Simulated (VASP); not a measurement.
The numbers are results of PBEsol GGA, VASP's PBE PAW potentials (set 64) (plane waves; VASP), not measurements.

Input for VASP

### INCAR
```
! general
SYSTEM   =  Ba(ZnAs)2
PREC     =  Accurate
ENCUT    =  400   ! plane-wave cut-off (eV)
LREAL    =  .False.
LASPH    =  .True.

! electronic loop
EDIFF    =  1E-7   ! SCF stop (eV)
NELM     =  100
ALGO     =  Normal   ! blocked Davidson
LMAXMIX  =  4   ! l cut-off of mixed one-centre charges

! smearing
ISMEAR   =  -5   ! tetrahedra, Bloechl

! functional
GGA      =  PS   ! PBEsol

! ions
ISIF     =  2   ! forces and stress, cell fixed

! output
LWAVE    =  .False.
LCHARG   =  .True.
LORBIT   =  11
NEDOS    =  601   ! DOS grid

! other
LEFG     =  .True.
```

### POSCAR
```
Ba(ZnAs)2
1
   -2.0429071087     2.0429071087     6.6928319344
    2.0429071087    -2.0429071087     6.6928319344
    2.0429071087     2.0429071087    -6.6928319344
Ba Zn As
1 2 2
Direct
  0.0000000000   0.0000000000   0.0000000000
  0.7500000000   0.2500000000   0.5000000000
  0.2500000000   0.7500000000   0.5000000000
  0.6353723124   0.6353723124   0.0000000000
  0.3646276876   0.3646276876   0.0000000000
```

KPOINTS:
```
Automatic mesh
0
Gamma
12 12 12
0 0 0
```

POTCAR, in this order: Ba_sv Zn As (PBE.64 set). Program: vasp_std.

The resulting files:

### OUTCAR
```
 ion  position               nearest neighbor table
   1  0.000  0.000  0.000-   4 3.41   4 3.41   4 3.41   5 3.41   4 3.41   5 3.41   5 3.41   5 3.41
  LATTYP: Found a body centered tetragonal cell.
 ALAT       =     4.0858142174
 C/A-ratio  =     3.2761313062
 Subroutine PRICEL returns:
 Original cell was already a primitive cell.
 Subroutine GETGRP returns: Found 16 space group operations
The static configuration has the point symmetry D_4h.
The dynamic configuration has the point symmetry D_4h.
 Subroutine INISYM returns: Found 16 space group operations
 Subroutine IBZKPT returns following result:
 Found    163 irreducible k-points:

 Following reciprocal coordinates:
            Coordinates               Weight
  0.000000  0.000000  0.000000      1.000000
  0.083333  0.000000 -0.000000      8.000000
  0.166667  0.000000 -0.000000      8.000000
  0.250000  0.000000  0.000000      8.000000
  0.333333  0.000000 -0.000000      8.000000
  0.416667  0.000000  0.000000      8.000000
  0.500000  0.000000  0.000000      4.000000
  0.083333  0.083333 -0.000000      8.000000
  0.166667  0.083333 -0.000000     16.000000
  0.250000  0.083333  0.000000     16.000000
  0.333333  0.083333 -0.000000     16.000000
  0.416667  0.083333  0.000000     16.000000
  0.500000  0.083333  0.000000     16.000000
 -0.416667  0.083333  0.000000     16.000000
 -0.333333  0.083333  0.000000     16.000000
 -0.250000  0.083333  0.000000     16.000000
 -0.166667  0.083333  0.000000     16.000000
 -0.083333  0.083333  0.000000      4.000000
  0.166667  0.166667 -0.000000      8.000000
  0.250000  0.166667  0.000000     16.000000
  0.333333  0.166667 -0.000000     16.000000
  0.416667  0.166667  0.000000     16.000000
  0.500000  0.166667  0.000000     16.000000
 -0.416667  0.166667 -0.000000     16.000000
...
```

### OSZICAR
```
       N       E                     dE             d eps       ncg     rms          rms(c)
DAV:   1     0.269846796341E+03    0.26985E+03   -0.17488E+04  8476   0.153E+03
DAV:   2     0.625861276296E+01   -0.26359E+03   -0.25866E+03  8956   0.332E+02
DAV:   3    -0.193609151166E+02   -0.25620E+02   -0.25370E+02 10172   0.113E+02
DAV:   4    -0.200223767495E+02   -0.66146E+00   -0.66011E+00 11560   0.155E+01
DAV:   5    -0.200335316533E+02   -0.11155E-01   -0.11163E-01 10954   0.196E+00    0.722E+00
DAV:   6    -0.187534462046E+02    0.12801E+01   -0.64124E+00 10436   0.520E+01    0.587E+00
DAV:   7    -0.187601155633E+02   -0.66694E-02   -0.16753E+00  9074   0.103E+01    0.285E+00
DAV:   8    -0.187508438414E+02    0.92717E-02   -0.60531E-02 11288   0.264E+00    0.887E-01
DAV:   9    -0.187483866989E+02    0.24571E-02   -0.14082E-02 10566   0.185E+00    0.104E-01
DAV:  10    -0.187483921749E+02   -0.54760E-05   -0.11683E-03  9426   0.295E-01    0.619E-02
DAV:  11    -0.187484289931E+02   -0.36818E-04   -0.18102E-04 11718   0.118E-01    0.294E-02
DAV:  12    -0.187484422817E+02   -0.13289E-04   -0.39485E-05  9396   0.640E-02    0.641E-03
DAV:  13    -0.187484408905E+02    0.13913E-05   -0.49710E-06 10122   0.137E-02    0.206E-03
DAV:  14    -0.187484406991E+02    0.19132E-06   -0.28762E-07  8454   0.453E-03    0.118E-03
DAV:  15    -0.187484406205E+02    0.78579E-07   -0.13749E-07  5412   0.267E-03
   1 F= -.18748441E+02 E0= -.18748441E+02  d E =0.000000E+00
```

OUTCAR:
```
------------------------ aborting loop because EDIFF is reached ----------------------------------------
  FORCE on cell =-STRESS in cart. coord.  units (eV):
  Direction    XX          YY          ZZ          XY          YZ          ZX
  --------------------------------------------------------------------------------------
  Total       -0.0079339     -0.0079339     -0.0263072      0.0000000     -0.0000000     -0.0000000
  in kB       -0.1137703     -0.1137703     -0.3772406      0.0000000     -0.0000000     -0.0000000
  external PRESSURE =      -0.2015937 kB  Pullay stress =       0.0000000 kB
  volume of cell :      111.73
      direct lattice vectors                 reciprocal lattice vectors
    -2.042907109  2.042907109  6.692831934     0.000000000  0.244749258  0.074706792
     2.042907109 -2.042907109  6.692831934     0.244749258  0.000000000  0.074706792
     2.042907109  2.042907109 -6.692831934     0.244749258  0.244749258  0.000000000
  FREE ENERGIE OF THE ION-ELECTRON SYSTEM (eV)
  ---------------------------------------------------
  free  energy   TOTEN  =       -18.7484406205 eV

  energy  without entropy=      -18.7484406205  energy(sigma->0) =      -18.74844062

 total charge

# of ion       s       p       d       tot
------------------------------------------
    1        2.007   5.577   0.325   7.909
    2        0.547   0.467   9.760  10.774
    3        0.547   0.467   9.760  10.774
    4        1.224   1.570   0.024   2.818
    5        1.224   1.570   0.024   2.818
--------------------------------------------------
tot          5.550   9.650  19.893  35.094
```
(Selected blocks of OUTCAR.)

For a metal the tetrahedron method with Blöchl corrections gives inexact stress and forces.

The structure comes from a computed database's BaZn2As2 entry (I4/mmm); how it stands against other phases isn't given here. It was relaxed first.
